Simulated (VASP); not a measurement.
# LaP (I4mm) in VASP: single point with PBEsol

Aim: the single point of LaP with PBEsol.

All numbers are computed with VASP 6.6.1; they aren't measurements. Logs are shortened: lines on timing, memory, paths and dates and some standing lists are left out, and cuts for length are marked.

## 1. The cell of the first run

It takes space group I4mm (No. 107, tetragonal). The conventional cell has a = 4.228 Å, b = 4.228 Å, c = 5.979 Å, α = 90.00°, β = 90.00°, γ = 90.00°. La (site symmetry 4mm) has 6 P at 2.79 to 3.19 Å within 3.7 Å. P (site symmetry 4mm) has 6 La at 2.79 to 3.19 Å within 3.7 Å.

## 2. Single point, PBEsol (atom 1 (La) moved 0.2 Å along z)

INCAR reads:

```
ALGO = Normal
EDIFF = 1E-7
ENCUT = 520
GGA = PS
ISIF = 2
ISMEAR = 0
LASPH = T
LCHARG = F
LREAL = F
LWAVE = F
NBANDS = 15
NELM = 100
PREC = Accurate
SIGMA = 0.05
```

KPOINTS reads:

```
k-points
0
Gamma
  10 10 10
```

POSCAR reads:

```
LaP
1.0
    0.0000000000      2.9893118934      2.9893118934
    2.9893118934      0.0000000000      2.9893118934
    2.9893118934      2.9893118934      0.0000000000
La P
1 1
Direct
    0.5334525147      0.5334525147      0.4665474853
    0.0000000000      0.0000000000      0.0000000000
```

Potentials or basis: VASP PAW PBE potentials, release 64 (La, P).

Started as:

```console
> cat potpaw_PBE.64/La/POTCAR potpaw_PBE.64/P/POTCAR > POTCAR
> mpirun -np 1 vasp_std > vasp.out
```

OUTCAR:

```text
EDIFF = 1E-7
   ENCUT = 520
   GGA = PS
   ISIF = 2
   ISMEAR = 0
   LASPH = T
   LREAL = F
   NELM = 100
   PREC = Accurate

 ion  position               nearest neighbor table
   1  0.533  0.533  0.467-   2 2.79   2 3.00   2 3.00   2 3.00   2 3.00   2 3.19
   2  0.000  0.000  0.000-   1 2.79   1 3.00   1 3.00   1 3.00   1 3.00   1 3.19

  LATTYP: Found a face centered cubic cell.
 ALAT       =     5.9786237868

  Lattice vectors:

 A1 = (   0.0000000000,   2.9893118934,   2.9893118934)
 A2 = (   2.9893118934,   0.0000000000,   2.9893118934)
 A3 = (   2.9893118934,   2.9893118934,   0.0000000000)

Analysis of symmetry for initial positions (statically):
=====================================================================
 Subroutine PRICEL returns:
 Original cell was already a primitive cell.

 Routine SETGRP: Setting up the symmetry group for a
 face centered cubic supercell.

 Subroutine GETGRP returns: Found  8 space group operations
 (whereof  8 operations were pure point group operations)
 out of a pool of 48 trial point group operations.

The static configuration has the point symmetry C_4v.

Analysis of symmetry for dynamics (positions and initial velocities):
=====================================================================
 Subroutine PRICEL returns:
 Original cell was already a primitive cell.

 Routine SETGRP: Setting up the symmetry group for a
 face centered cubic supercell.

 Subroutine GETGRP returns: Found  8 space group operations
 (whereof  8 operations were pure point group operations)
 out of a pool of 48 trial point group operations.

The dynamic configuration has the point symmetry C_4v.

 Subroutine INISYM returns: Found  8 space group operations
 (whereof  8 operations are pure point group operations),
 and found     1 'primitive' translations

----------------------------------------------------------------------------------------

                                     Primitive cell

  volume of cell :      53.4249

  direct lattice vectors                    reciprocal lattice vectors
     0.000000000  2.989311893  2.989311893    -0.167262573  0.167262573  0.167262573
     2.989311893  0.000000000  2.989311893     0.167262573 -0.167262573  0.167262573
     2.989311893  2.989311893  0.000000000     0.167262573  0.167262573 -0.167262573

  length of vectors
     4.227525422  4.227525422  4.227525422     0.289707275  0.289707275  0.289707275

  position of ions in fractional coordinates (direct lattice)
     0.533452515  0.533452515  0.466547485
     0.000000000  0.000000000  0.000000000

  ion indices of the primitive-cell ions
   primitive index   ion index
                 1           1
                 2           2

----------------------------------------------------------------------------------------

 KPOINTS: k-points

Automatic generation of k-mesh.
 Grid dimensions read from file:
 generate k-points for:   10   10   10

 Generating k-lattice:

  Cartesian coordinates                     Fractional coordinates (reciprocal lattice)
    -0.016726257  0.016726257  0.016726257     0.100000000  0.000000000  0.000000000
     0.016726257 -0.016726257  0.016726257     0.000000000  0.100000000  0.000000000
     0.016726257  0.016726257 -0.016726257     0.000000000  0.000000000  0.100000000

  Length of vectors
     0.028970728  0.028970728  0.028970728

  Shift w.r.t. Gamma in fractional coordinates (k-lattice)
     0.000000000  0.000000000  0.000000000

 Subroutine IBZKPT returns following result:
 ===========================================

 Found    102 irreducible k-points:

 Following reciprocal coordinates:
            Coordinates               Weight
  0.000000  0.000000  0.000000      1.000000
  0.100000  0.000000  0.000000      8.000000
  0.200000  0.000000  0.000000      8.000000
  0.300000  0.000000  0.000000      8.000000
  0.400000  0.000000  0.000000      8.000000
  0.500000  0.000000  0.000000      4.000000
[... 16 lines left out ...]
 -0.100000  0.100000  0.000000      4.000000
  0.000000 -0.100000  0.100000      8.000000
 [... further k-points ...]
   k-points           NKPTS =    102   k-points in BZ     NKDIM =    102   number of bands    NBANDS=     15
   number of dos      NEDOS =    301   number of ions     NIONS =      2
   total plane-waves  NPLWV =  32768
   dimension x,y,z NGX =    32 NGY =   32 NGZ =   32
   dimension x,y,z NGXF=    64 NGYF=   64 NGZF=   64
   ions per type =               1   1
   NGX,Y,Z   is equivalent  to a cutoff of  12.58, 12.58, 12.58 a.u.
   NGXF,Y,Z  is equivalent  to a cutoff of  25.17, 25.17, 25.17 a.u.
 SYSTEM =  unknown system
   PREC   = accura    normal or accurate (medium, high low for compatibility)
   ISTART =      0    job   : 0-new  1-cont  2-samecut
   ICHARG =      2    charge: 1-file 2-atom 10-const
   ISPIN  =      1    spin polarized calculation?
   LNONCOLLINEAR =      F non collinear calculations
   LSORBIT =      F    spin-orbit coupling
   LASPH  =      T    aspherical Exc in radial PAW
   ENCUT  =  520.0 eV  38.22 Ry    6.18 a.u.   7.86  7.86  7.86*2*pi/ulx,y,z
   NELM   =    100;   NELMIN=  2; NELMDL= -5     # of ELM steps
   EDIFF  = 0.1E-06   stopping-criterion for ELM
   LREAL  =      F    real-space projection
   EDIFFG = 0.1E-05   stopping-criterion for IOM
   NSW    =      0    number of steps for IOM
   IBRION =     -1    ionic relax: 0-MD 1-quasi-New 2-CG
   NFREE  =      0    steps in history (QN), initial steepest desc. (CG)
   ISIF   =      2    stress and relaxation
   ISYM   =      2    0-nonsym 1-usesym 2-fastsym
   POTIM  = 0.5000    time-step for ionic-motion
   TEBEG  =    0.0;   TEEND  =   0.0 temperature during run
   PSTRESS=    0.0 pullay stress
   NELECT =      16.0000    total number of electrons
   NUPDOWN=      -1.0000    fix difference up-down
   EMIN   =  10.00;   EMAX   =-10.00  energy-range for DOS
   EFERMI =   0.00;   METHOD = LEGACY
   ISMEAR =     0;   SIGMA  =   0.05  broadening in eV -4-tet -1-fermi 0-gaus
   EFERMI_NEDOS =   21; number of points for ismear=-14 and -15
   IALGO  =     38    algorithm
   IMIX   =      4    mixing-type and parameters
     AMIX     =   0.40;   BMIX     =  1.00
     AMIX_MAG =   1.60;   BMIX_MAG =  1.00
  volume/ion in A,a.u.               =      26.71       180.26
  Fermi-wavevector in a.u.,A,eV,Ry     =   1.095301  2.069819 16.322704  1.199685
  Thomas-Fermi vector in A             =   2.231622
   LORBIT       =      0    0 simple, 1 ext, 2 COOP (PROOUT), +10 PAW based schemes
   GGA     = PS    functional components
   LHFCALC =     F    Hartree Fock is set to
   AEXX    =    0.0000 exact exchange contribution
   IVDW    =     0    specifies the selected vdW correction
   LEPSILON=     F    determine dielectric tensor
   LRPA    =     F    only Hartree local field effects (RPA)
 non-spin polarized calculation
 Gauss-broadening in eV      SIGMA  =   0.05
  energy-cutoff  :      520.00
  volume of cell :       53.42
 maximum number of plane-waves:      1459
   NGX = 15   NGY = 15   NGZ = 15

 number of electron      16.0000000 magnetization

 Free energy of the ion-electron system (eV)
  ---------------------------------------------------
  ext. energy  EPLUGINS =         0.00000000
  ---------------------------------------------------
  free energy    TOTEN  =       -14.16212552 eV

  energy without entropy =      -14.16187301  energy(sigma->0) =      -14.16199926

 E-fermi :   6.5298     XC(G=0):  -9.9410

 val. band max:        6.5124623380   @ k =   0.0000   0.0000   0.0000
 cond. band min:       6.5383486360   @ k =   0.0000   0.0000   0.0000
 fundamental gap:      0.0258862980
 Fermi energy:         6.5297650223

 k-point     1 :       0.0000    0.0000    0.0000
  band No.  band energies     occupation
      1     -25.0509      2.00000
      2      -8.6086      2.00000
      3      -8.5722      2.00000
      4      -8.5722      2.00000
      5      -2.6217      2.00000
      6       6.5125      1.37544
      7       6.5125      1.37544
      8       6.5383      0.80817
      9       8.3181      0.00000
     10       8.4495      0.00000
     11       8.4495      0.00000
     12       9.2212      0.00000
     13       9.3284      0.00000
     14       9.3749      0.00000
     15      10.0142      0.00000

 k-point     2 :       0.1000    0.0000    0.0000
  band No.  band energies     occupation
      1     -25.0456      2.00000
      2      -8.6762      2.00000
      3      -8.5950      2.00000
      4      -8.5779      2.00000
      5      -2.4755      2.00000
      6       5.9836      2.00000
      7       6.2583      2.00000
      8       6.4076      1.99945
      9       8.3236      0.00000
     10       8.4881      0.00000
     11       8.5154      0.00000
     12       9.4599      0.00000
     13       9.4870      0.00000
     14       9.5434      0.00000
     15      10.0136      0.00000

 k-point     3 :       0.2000    0.0000    0.0000
  band No.  band energies     occupation
      1     -25.0317      2.00000
      2      -8.8822      2.00000
      3      -8.6123      2.00000
      4      -8.5926      2.00000
      5      -2.0952      2.00000
      6       5.1441      2.00000
      7       5.7442      2.00000
      8       5.8543      2.00000
      9       8.3740      0.00000
     10       8.8013      0.00000
     11       8.8126      0.00000
     12       9.6966      0.00000
     13       9.7095      0.00000
     14       9.7622      0.00000
     15      10.0172      0.00000
[... 343 lines left out ...]
 k-point    23 :      -0.1000    0.1000    0.0000
  band No.  band energies     occupation
      1     -25.0374      2.00000
      2      -8.7667      2.00000
      3      -8.6474      2.00000
      4      -8.5752      2.00000
      5      -2.2650      2.00000
      6       5.3959      2.00000
      7       5.8216      2.00000
      8       6.4125      1.99909
      9       8.1864      0.00000
     10       8.5090      0.00000
     11       8.9380      0.00000
     12       9.4949      0.00000
     13       9.6772      0.00000
     14       9.7050      0.00000
     15      10.0157      0.00000

 k-point    24 :       0.0000   -0.1000    0.1000
  band No.  band energies     occupation
      1     -25.0374      2.00000
      2      -8.7850      2.00000
      3      -8.6163      2.00000
      4      -8.5892      2.00000
      5      -2.2616      2.00000
      6       5.4346      2.00000
      7       5.9035      2.00000
      8       6.1995      2.00000
      9       8.3098      0.00000
     10       8.6180      0.00000
     11       8.8826      0.00000
     12       9.4600      0.00000
     13       9.6699      0.00000
     14       9.7049      0.00000
     15      10.0167      0.00000

 [... further k-points ...]

------------------------ aborting loop because EDIFF is reached ----------------------------------------

  FORCE on cell =-STRESS in cart. coord.  units (eV):
  Direction    XX          YY          ZZ          XY          YZ          ZX
  --------------------------------------------------------------------------------------
  -------------------------------------------------------------------------------------
  Total       -0.1743737     -0.1743737      1.0053153      0.0000000      0.0000000      0.0000000
  in kB       -5.2293519     -5.2293519     30.1487413      0.0000000      0.0000000      0.0000000
  external PRESSURE =       6.5633459 kB  Pullay stress =       0.0000000 kB

 VOLUME and BASIS-vectors are now :
 -----------------------------------------------------------------------------
  energy-cutoff  :      520.00
  volume of cell :       53.42
      direct lattice vectors                 reciprocal lattice vectors
     0.000000000  2.989311893  2.989311893    -0.167262573  0.167262573  0.167262573
     2.989311893  0.000000000  2.989311893     0.167262573 -0.167262573  0.167262573
     2.989311893  2.989311893  0.000000000     0.167262573  0.167262573 -0.167262573

 POSITION                                       TOTAL-FORCE (eV/Angst)
 -----------------------------------------------------------------------------------
      2.98931      2.98931      3.18931         0.000000      0.000000     -0.762437
      0.00000      0.00000      0.00000         0.000000      0.000000      0.762437
 -----------------------------------------------------------------------------------
    total drift:                                0.000000      0.000000     -0.000316

  FREE ENERGIE OF THE ION-ELECTRON SYSTEM (eV)
  ---------------------------------------------------
  free  energy   TOTEN  =       -14.1621255159 eV

  energy  without entropy=      -14.1618730138  energy(sigma->0) =      -14.16199926
```

It took 2 min on 1 thread of AMD EPYC 7R13 (Zen 3), shared host; peak memory 0.22 GiB.

Results:

- Free energy: -14.1621 eV
- Pressure: 0.7 GPa
- Largest force: 0.762 eV/Å
- Band gap on the k mesh: zero (band 8 reaches 6.54 eV, above the bottom of band 9 at 6.48 eV)

Forces in eV/Å, atoms in the order of the input:
```
La   0.000  0.000 -0.762
P    0.000  0.000  0.762
```

Caveat: the cell differs from its parent crystal (atom 1 (La) moved 0.2 Å along z); the PAW data sets were made with another functional, which shifts forces and pressure a little; spin-orbit coupling is left out, which moves the levels of the heavy elements.
